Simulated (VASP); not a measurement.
VASP input:

**POSCAR**
```
K3AuO
5.220210
  1.0000000000   0.0000000000   0.0000000000
  0.0000000000   1.0000000000   0.0000000000
  0.0000000000   0.0000000000   1.0000000000
K Au O
3 1 1
Cart
  0.0000000000   0.5000000000   0.5000000000
  0.5000000000   0.0000000000   0.5000000000
  0.5000000000   0.5000000000   0.0000000000
  0.0000000000   0.0000000000   0.0000000000
  0.5000000000   0.5000000000   0.5000000000
```

KPOINTS:
```
Regular mesh
0
G
 5 5 5
0 0 0
```

### INCAR
```
SYSTEM=K3AuO
PREC=Accurate; ENCUT=400; LREAL=.False.
LASPH=.True.
EDIFF=1E-6; NELM=100; ALGO=Normal
LMAXMIX=6
ISMEAR=-1; SIGMA=0.02
GGA_COMPAT=.False.
MAGMOM=15*0.0; LSORBIT=.True.; LNONCOLLINEAR=.True.
ISIF=2
LWAVE=.False.; LCHARG=.False.; LORBIT=11
```

POTCAR, in this order: K_sv Au O (LDA.64 set). Program: vasp_ncl.

Problem. Translate this LDA+SOC calculation to the unnamed code.

Solution. One equivalent input (not run):
Unnamed-code input:
```yaml
crystal:
  lattice:
    - [5.2202100, 0.0000000, 0.0000000]
    - [0.0000000, 5.2202100, 0.0000000]
    - [0.0000000, 0.0000000, 5.2202100]
  atoms:
    - { symbol: K, position: [0.0000000, 0.5000000, 0.5000000] }
    - { symbol: K, position: [0.5000000, 0.0000000, 0.5000000] }
    - { symbol: K, position: [0.5000000, 0.5000000, 0.0000000] }
    - { symbol: Au, position: [0.0000000, 0.0000000, 0.0000000] }
    - { symbol: O, position: [0.5000000, 0.5000000, 0.5000000] }
kpoints:
  mp_grid: { grid: [5, 5, 5] }
hamiltonian:
  xc: lda
  pseudopotentials: { kind: paw }
magnetization: { noncollinear: true, spin_orbit: true }
scf:
  occupations: { method: fermi_dirac, width: 0.02 }
  max_iter: 100
output: { forces: true, stress: true, eigenvalues: true }
```
Limits of the translation: each code has its own PAW files, so the cut-off isn't converted (ENCUT is set for VASP's; basis.ecutwfc is left out, and the unnamed code then takes the one that its files recommend); the unnamed code stops its SCF on the density residual and VASP on the energy change (EDIFF); the unnamed code's lda is the Perdew-Wang form, while the LDA potentials of VASP carry Perdew-Zunger's.

The structure comes from a computed database's K3AuO entry (Pm-3m); how it stands against other phases isn't given here. The cell was not relaxed at this level. The run is one of a series of settings (GGA_COMPAT = .FALSE., LNONCOLLINEAR = .TRUE., LSORBIT = .TRUE., MAGMOM = 0.0 0.0 0.0 0.0 0.0 0.0 0.0 0.0 0.0 0.0 0.0 0.0 0.0 0.0 0.0, program vasp_ncl against the base run), some of them coarse on purpose.
